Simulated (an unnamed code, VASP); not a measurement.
# PbO: VASP beside the unnamed code

One calculation is typed for both programs; each brings its own data sets and cutoff. How far apart do they land? The cell is generated by rule, not measured, and may not be a known phase. The cell is taken from a series of runs on this material, whose earlier steps may have relaxed or scaled it; both programs get it as it stands.

Program: the unnamed code. Level of theory: plane waves, with VASP 6.6.1 beside it; relaxation of cell and atoms at PBEsol. Results are calculated unless marked as measured.

The structure was built from a prototype and need not be the compound's stable phase.

### 1. The structure

The structure is hexagonal, space group P6_3mc (No. 186). Conventional cell: a = 4.172 Å, b = 4.172 Å, c = 5.594 Å, α = 90.00°, β = 90.00°, γ = 120.00°. Nearest to Pb lie 4 O at 2.34 to 2.45 Å. O has 4 Pb at 2.34 to 2.45 Å nearest. Farther neighbours and most contacts between anions are not listed.

### 2. VASP: relaxation of cell and atoms, PBEsol

The relaxed volume is the usual yardstick between codes: its relative difference is about their pressure difference at one cell divided by the bulk modulus.

Lines of VASP's logs that name or quote its potential files are left out.

Input file INCAR:

```
SYSTEM = PbO
PREC = Accurate
ENCUT = 600
EDIFF = 1E-07
NELM = 120
ISMEAR = 0
SIGMA = 0.01
LREAL = .FALSE.
ALGO = Normal
GGA = PS
NBANDS = 26
LORBIT = 11
LWAVE = .FALSE.
LCHARG = .FALSE.
ISIF = 3
IBRION = 2
NSW = 80
EDIFFG = -0.005
LASPH = .TRUE.
GGA_COMPAT = .FALSE.
NELMIN = 4
EFERMI = MIDGAP
KPAR = 2
```

Input file POSCAR:

```
PbO
1.0
    4.1715490000      0.0000000000      0.0000000000
   -2.0857750000      3.6126670000      0.0000000000
    0.0000000000      0.0000000000      5.5944630000
Pb O
2 2
Direct
    0.3333334594      0.6666667589      0.2281314578
    0.6666667803      0.3333332411      0.7281313685
    0.6666667803      0.3333332411      0.3105867355
    0.3333334594      0.6666667589      0.8105866461
```

Input file KPOINTS:

```
Automatic mesh
0
Gamma
9 9 4
0 0 0
```

PAW data sets: Pb_d and O (PBE family, release 64).

Run with:

```console
> mpirun -np 2 vasp_std
```

Numbers of over 12 decimals in the logs are rounded to 6 here.

Log:

```text
[banner, memory and clock lines left out]
running    2 mpi-ranks, on    1 nodes
 distrk:  each k-point on    1 cores,    2 groups
 distr:  one band on    1 cores,    1 groups

 POSCAR found type information on POSCAR PbO
 POSCAR found :  2 types and       4 ions
|                                                                             |
|               ----> ADVICE to this user running VASP <----                  |
|                                                                             |
|     You enforced a specific xc type in the INCAR file but a different       |
|     [... a line on the potential file left out ...]
|     I HOPE YOU KNOW WHAT YOU ARE DOING!                                     |
|                                                                             |

 LDA part: xc-table for (Slater+PW92), standard interpolation
 POSCAR, INCAR and KPOINTS ok, starting setup
 FFT: planning ... GRIDC
 FFT: planning ... GRID_SOFT
 FFT: planning ... GRID
 WAVECAR not read
 entering main loop
       N       E                     dE             d eps       ncg     rms          rms(c)
DAV:   1     0.498927113359E+03    0.49893E+03   -0.21958E+04  1872   0.200E+03
DAV:   2     0.465374190094E+02   -0.45239E+03   -0.44046E+03  1904   0.494E+02
DAV:   3    -0.225942186258E+02   -0.69132E+02   -0.66881E+02  2472   0.203E+02
DAV:   4    -0.262509557767E+02   -0.36567E+01   -0.36356E+01  2244   0.475E+01
DAV:   5    -0.263475569774E+02   -0.96601E-01   -0.96580E-01  2124   0.829E+00    0.116E+01
DAV:   6    -0.226516768809E+02    0.36959E+01   -0.25597E+01  2790   0.374E+01    0.679E+00
DAV:   7    -0.221941708395E+02    0.45751E+00   -0.40899E+00  2468   0.151E+01    0.233E+00
DAV:   8    -0.221619980689E+02    0.32173E-01   -0.77464E-01  1882   0.647E+00    0.134E+00
DAV:   9    -0.221424228203E+02    0.19575E-01   -0.66908E-02  2392   0.199E+00    0.278E-01
DAV:  10    -0.221439674660E+02   -0.15446E-02   -0.77715E-03  2198   0.540E-01    0.140E-01
DAV:  11    -0.221439516995E+02    0.15766E-04   -0.67643E-04  2922   0.236E-01    0.607E-02
DAV:  12    -0.221439543322E+02   -0.26326E-05   -0.13846E-04  1938   0.769E-02    0.116E-02
DAV:  13    -0.221439552552E+02   -0.92306E-06   -0.14832E-05  3190   0.309E-02    0.223E-03
DAV:  14    -0.221439558623E+02   -0.60709E-06   -0.21971E-06  2404   0.117E-02    0.143E-03
DAV:  15    -0.221439557869E+02    0.75388E-07   -0.27611E-07  1678   0.454E-03
   1 F= -.22143956E+02 E0= -.22143956E+02  d E =-.221440E+02
 curvature:   0.00 expect dE= 0.000E+00 dE for cont linesearch  0.000E+00
 trial: gam= 0.00000 g(F)=  0.272E-04 g(S)=  0.189E-04 ort = 0.000E+00 (trialstep = 0.100E+01)
 search vector abs. value=  0.460E-04
 bond charge predicted
       N       E                     dE             d eps       ncg     rms          rms(c)
DAV:   1    -0.221441040538E+02   -0.14819E-03   -0.13684E-02  2506   0.106E+00    0.665E-02
DAV:   2    -0.221440185605E+02    0.85493E-04   -0.55103E-04  2172   0.232E-01    0.282E-02
DAV:   3    -0.221439932684E+02    0.25292E-04   -0.66461E-05  2776   0.129E-01    0.147E-02
DAV:   4    -0.221439865942E+02    0.66742E-05   -0.25533E-05  2808   0.579E-02    0.405E-03
DAV:   5    -0.221439868363E+02   -0.24209E-06   -0.31201E-06  2494   0.201E-02    0.135E-03
DAV:   6    -0.221439869417E+02   -0.10537E-06   -0.24885E-07  1546   0.588E-03    0.439E-04
DAV:   7    -0.221439869663E+02   -0.24657E-07   -0.62479E-08   940   0.304E-03
   2 F= -.22143987E+02 E0= -.22143987E+02  d E =-.311794E-04
 trial-energy change:   -0.000031  1 .order   -0.000032   -0.000046   -0.000018
 step:   1.9037(harm=  1.6311)  dis= 0.00109  next Energy=   -22.143994 (dE=-0.387E-04)
 bond charge predicted
       N       E                     dE             d eps       ncg     rms          rms(c)
DAV:   1    -0.221440867279E+02   -0.99786E-04   -0.11181E-02  2506   0.954E-01    0.603E-02
DAV:   2    -0.221440166257E+02    0.70102E-04   -0.45118E-04  2170   0.210E-01    0.255E-02
DAV:   3    -0.221439959309E+02    0.20695E-04   -0.54419E-05  2784   0.117E-01    0.133E-02
DAV:   4    -0.221439904956E+02    0.54353E-05   -0.20856E-05  2816   0.524E-02    0.366E-03
DAV:   5    -0.221439907314E+02   -0.23577E-06   -0.25555E-06  2478   0.182E-02    0.122E-03
DAV:   6    -0.221439908273E+02   -0.95917E-07   -0.20123E-07  1444   0.531E-03
   3 F= -.22143991E+02 E0= -.22143991E+02  d E =-.350404E-04
 curvature:  -0.66 expect dE=-0.487E-05 dE for cont linesearch -0.687E-06
 trial: gam= 0.00000 g(F)=  0.682E-06 g(S)=  0.666E-05 ort =-0.691E-05 (trialstep = 0.118E+01)
 search vector abs. value=  0.734E-05
 reached required accuracy - stopping structural energy minimisation
```

OUTCAR, selected parts (step 2):

```text
ion  position               nearest neighbor table
   1  0.333  0.667  0.228-   4 2.34   3 2.45   3 2.45   3 2.45   2 3.69   2 3.69   2 3.69   2 3.69
                             2 3.69   2 3.69
   2  0.667  0.333  0.728-   3 2.34   4 2.45   4 2.45   4 2.45   1 3.69   1 3.69   1 3.69   1 3.69
                             1 3.69   1 3.69
   3  0.667  0.333  0.311-   2 2.34   1 2.45   1 2.45   1 2.45
   4  0.333  0.667  0.811-   1 2.34   2 2.45   2 2.45   2 2.45

  LATTYP: Found a hexagonal cell.
 ALAT       =     4.1715490000
 C/A-ratio  =     1.3410996730

 Subroutine GETGRP returns: Found 12 space group operations
 (whereof  6 operations were pure point group operations)

The static configuration has the point symmetry C_3v.
 The point group associated with its full space group is C_6v.

 Found     36 irreducible k-points:

   k-points           NKPTS =     36   k-points in BZ     NKDIM =     36   number of bands    NBANDS=     26

   dimension x,y,z NGX =    36 NGY =   36 NGZ =   48
   dimension x,y,z NGXF=    72 NGYF=   72 NGZF=   96

   ENCUT  =  600.0 eV  44.10 Ry    6.64 a.u.   8.33  8.33 11.17*2*pi/ulx,y,z

   NELECT =      40.0000    total number of electrons

 k-points in reciprocal lattice and weights: Automatic mesh
   0.00000000  0.00000000  0.00000000       0.003
   0.11111111 -0.00000000  0.00000000       0.019
   0.22222222 -0.00000000  0.00000000       0.019
   0.33333333 -0.00000000  0.00000000       0.019
   0.44444444 -0.00000000  0.00000000       0.019
   0.11111111  0.11111111  0.00000000       0.019
   0.22222222  0.11111111  0.00000000       0.037
   0.33333333  0.11111111  0.00000000       0.037
   0.44444444  0.11111111  0.00000000       0.019
[...]
0.33333333  0.22222222  0.50000000       0.037
   0.33333333  0.33333333  0.50000000       0.006

 average (electrostatic) potential at core
       1 -91.5988       2 -91.5988       3 -69.8601       4 -69.8601

 E-fermi :   5.5795

 k-point     1 :       0.0000    0.0000    0.0000
  band No.  band energies     occupation
    ...
     16       1.6360      2.00000
     17       1.6360      2.00000
     18       2.4058      2.00000
     19       2.4058      2.00000
     20       2.4357      2.00000
     21       8.4027      0.00000
     22       9.3188      0.00000
     23       9.3188      0.00000
     24      10.0161      0.00000
     25      10.0161      0.00000
    ...

 k-point     2 :       0.1111   -0.0000    0.0000
  band No.  band energies     occupation
    ...
     16       1.5232      2.00000
     17       2.2982      2.00000
     18       2.3598      2.00000
     19       2.3782      2.00000
     20       2.5660      2.00000
     21       8.4018      0.00000
     22       8.5840      0.00000
     23       9.4452      0.00000
     24       9.6480      0.00000
     25      10.1464      0.00000
    ...

 k-point     3 :       0.2222   -0.0000    0.0000
  band No.  band energies     occupation
    ...
     16       1.2616      2.00000
     17       2.1740      2.00000
     18       2.2360      2.00000
     19       2.8842      2.00000
     20       3.1164      2.00000
     21       7.5871      0.00000
     22       8.5371      0.00000
     23       8.9843      0.00000
     24       9.7362      0.00000
     25      10.4743      0.00000
    ...

  Total        0.0152235      0.0152235     -0.0093975     -0.0000000      0.0000000     -0.0000000
  in kB        0.2895278      0.2895278     -0.1787262     -0.0000000      0.0000000     -0.0000000
  external PRESSURE =       0.1334431 kB  Pullay stress =       0.0000000 kB

  energy-cutoff  :      600.00
  volume of cell :       84.24
      direct lattice vectors                 reciprocal lattice vectors
     4.169100175  0.000000000  0.000000000     0.239859912  0.138483233  0.000000000
    -2.084550587  3.610546256 -0.000000000    -0.000000000  0.276966400 -0.000000000
    -0.000000000  0.000000000  5.596526268    -0.000000000  0.000000000  0.178682267

 POSITION                                       TOTAL-FORCE (eV/Angst)
 -----------------------------------------------------------------------------------
      0.00000      2.40703      1.27783         0.000000     -0.000000      0.001880
      2.08455      1.20352      4.07610        -0.000000      0.000000      0.001880
      2.08455      1.20352      1.73712        -0.000000     -0.000000     -0.001880
      0.00000      2.40703      4.53538         0.000000      0.000000     -0.001880
 -----------------------------------------------------------------------------------
    total drift:                               -0.001504      0.000493      0.000155

  FREE ENERGIE OF THE ION-ELECTRON SYSTEM (eV)
  ---------------------------------------------------
  free  energy   TOTEN  =       -22.1439908273 eV

  energy  without entropy=      -22.1439908273  energy(sigma->0) =      -22.14399083

 reached required accuracy - stopping structural energy minimisation

 total charge
# of ion       s       p       d       tot
------------------------------------------
    1        1.462   0.531   9.857  11.849
    2        1.462   0.531   9.857  11.849
    3        1.587   3.294   0.000   4.881
    4        1.587   3.294   0.000   4.881
--------------------------------------------------
tot          6.099   7.650  19.713  33.462

[... 3 further parts left out ...]
```

The gap is read on the k-mesh alone, so it is an upper bound where the band edges lie off the mesh. The PAW data sets were made with PBE, which is usual practice but a small mismatch for other functionals. The run keeps the 12 symmetry operations of its start, so it cannot find a distortion of lower symmetry.

(Part 1 of 3 ends here.)

[Lines on the potential files, build, host, timing and source positions are cut from VASP's logs without a mark.]

[Logs are printed without paths, hosts, clocks, repeated set-up lines and the standing remarks that a program may print on its own settings, such as how far it seeks lower states.]

[Hosts, paths, dates, database ids (printed as entryN), source tags and the programs' standing remarks are cut or masked in the printed files.]
